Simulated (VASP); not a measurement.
Method: PBE GGA, VASP's PBE PAW potentials (set 64) (plane waves; VASP).

VASP ran on this input.

### POSCAR
```
CdSe
1
    0.0000000000     3.1111434045     3.1111434045
    3.0956650791     0.0000000000     3.1111434045
    3.0956650791     3.1111434045     0.0000000000
Cd Se
1 1
Direct
  1.0000000000   0.0000000000   1.0000000000
  0.2500000000   0.2500000000   0.2500000000
```

### KPOINTS
```
Regular mesh
0
G
8 8 8
```

INCAR:
```
ISMEAR = 0   # Gaussian
LWAVE = .False.
SIGMA = 0.05
PREC = Accurate
NSW = 30
ALGO = Normal   # blocked Davidson
GGA = PE   # PBE
EDIFF = 1E-7
LREAL = .False.
ISIF = 2
NELM = 100   # most electronic steps
ENCUT = 480   # plane-wave cut-off (eV)
LASPH = .True.   # aspherical one-centre terms
EDIFFG = -0.01   # ionic stop
SYSTEM = CdSe
IBRION = 2   # conjugate gradients
LMAXMIX = 4
LCHARG = .False.
```

POTCAR, in this order: Cd Se (PBE.64 set). Program: vasp_std.

The resulting files:

OUTCAR:
```
 ion  position               nearest neighbor table
   1  0.000  0.000  0.000-   2 2.69   2 2.69   2 2.69   2 2.69
   2  0.250  0.250  0.250-   1 2.69   1 2.69   1 2.69   1 2.69
  LATTYP: Found a body centered tetragonal cell.
 ALAT       =     4.3998211971
 C/A-ratio  =     1.4071776740
 Subroutine PRICEL returns:
 Original cell was already a primitive cell.
 Subroutine GETGRP returns: Found  8 space group operations
The static configuration has the point symmetry D_2d.
The dynamic configuration has the point symmetry D_2d.
 Subroutine INISYM returns: Found  8 space group operations
 Subroutine IBZKPT returns following result:
 Found     59 irreducible k-points:

 Following reciprocal coordinates:
            Coordinates               Weight
  0.000000  0.000000  0.000000      1.000000
  0.125000  0.000000  0.000000      8.000000
  0.250000  0.000000  0.000000      8.000000
  0.375000  0.000000  0.000000      8.000000
  0.500000  0.000000  0.000000      4.000000
  0.125000  0.125000  0.000000      4.000000
  0.250000  0.125000  0.000000     16.000000
  0.375000  0.125000  0.000000     16.000000
  0.500000  0.125000  0.000000     16.000000
 -0.375000  0.125000 -0.000000     16.000000
 -0.250000  0.125000 -0.000000     16.000000
 -0.125000  0.125000 -0.000000      8.000000
  0.250000  0.250000  0.000000      4.000000
  0.375000  0.250000  0.000000     16.000000
  0.500000  0.250000  0.000000     16.000000
 -0.375000  0.250000  0.000000     16.000000
 -0.250000  0.250000 -0.000000      8.000000
  0.375000  0.375000  0.000000      4.000000
  0.500000  0.375000  0.000000     16.000000
 -0.375000  0.375000 -0.000000      8.000000
  0.500000  0.500000  0.000000      2.000000
  0.000000  0.125000  0.125000      2.000000
  0.250000  0.125000  0.125000      4.000000
...
```

File OSZICAR:
```
       N       E                     dE             d eps       ncg     rms          rms(c)
DAV:   1     0.104397650627E+03    0.10440E+03   -0.86005E+03  1574   0.115E+03
DAV:   2    -0.132871477491E+01   -0.10573E+03   -0.10113E+03  1774   0.281E+02
DAV:   3    -0.586071227803E+01   -0.45320E+01   -0.45158E+01  1754   0.602E+01
DAV:   4    -0.588533905873E+01   -0.24627E-01   -0.24623E-01  1729   0.441E+00
DAV:   5    -0.588549584674E+01   -0.15679E-03   -0.15679E-03  1784   0.322E-01    0.568E+00
DAV:   6    -0.551813654124E+01    0.36736E+00   -0.69813E-01  1982   0.104E+01    0.451E+00
DAV:   7    -0.549816005248E+01    0.19976E-01   -0.15430E-01  1679   0.296E+00    0.201E+00
DAV:   8    -0.549898329155E+01   -0.82324E-03   -0.13423E-02  1614   0.169E+00    0.234E-01
DAV:   9    -0.549915432993E+01   -0.17104E-03   -0.18987E-03  1804   0.623E-01    0.479E-02
DAV:  10    -0.549923058490E+01   -0.76255E-04   -0.21491E-04  1639   0.207E-01    0.462E-02
DAV:  11    -0.549928031712E+01   -0.49732E-04   -0.88772E-05  1594   0.729E-02    0.156E-02
DAV:  12    -0.549927903219E+01    0.12849E-05   -0.67708E-06  1799   0.364E-02    0.463E-03
DAV:  13    -0.549927981184E+01   -0.77965E-06   -0.24407E-06  1584   0.107E-02    0.327E-03
DAV:  14    -0.549927980360E+01    0.82339E-08   -0.78012E-08  1307   0.219E-03
   1 F= -.54992798E+01 E0= -.54992798E+01  d E =-.549928E+01
```

**OUTCAR**
```
------------------------ aborting loop because EDIFF is reached ----------------------------------------
  FORCE on cell =-STRESS in cart. coord.  units (eV):
  Direction    XX          YY          ZZ          XY          YZ          ZX
  --------------------------------------------------------------------------------------
  Total       -0.0278533     -0.0602521     -0.0602521      0.0000000      0.0000000     -0.0000000
  in kB       -0.7446694     -1.6108640     -1.6108640      0.0000000      0.0000000     -0.0000000
  external PRESSURE =      -1.3221325 kB  Pullay stress =       0.0000000 kB
  volume of cell :       59.93
      direct lattice vectors                 reciprocal lattice vectors
     0.000000000  3.111143404  3.111143404    -0.161516181  0.160712618  0.160712618
     3.095665079  0.000000000  3.111143404     0.161516181 -0.160712618  0.160712618
     3.095665079  3.111143404  0.000000000     0.161516181  0.160712618 -0.160712618
  FREE ENERGIE OF THE ION-ELECTRON SYSTEM (eV)
  ---------------------------------------------------
  free  energy   TOTEN  =        -5.4992798036 eV

  energy  without entropy=       -5.4992798036  energy(sigma->0) =       -5.49927980

 reached required accuracy - stopping structural energy minimisation
```
(Selected blocks of OUTCAR.)

The compound is CdSe in the zinc blende structure, whereas wurtzite is the usual form. This cell was strained or had an atom moved on purpose.
